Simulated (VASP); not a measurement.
A periodic (110) film of Ge (diamond) under uniaxial in-plane strain along [001], the other in-plane axis held fixed, normal axis and ions relaxed with LDA. Gaps from mBJ in VASP (PAW) without spin-orbit coupling, over mesh and path in the film cell's folded zone.

```json
[
 {"strain (%)": "-1", "gap (eV)": "0.710"},
 {"strain (%)": "+1", "gap (eV)": "0.728"}
]
```

Take the line through the two rows and predict the gap at -2 %.

The slope is 0.009 eV per cent, which gives 0.719 + (0.009)(-2) = 0.70 eV. The run gave 0.63 eV, -0.07 eV from the line, so the dependence isn't linear over this range; another valley or band may have taken over.

The compound is Ge in the diamond structure.
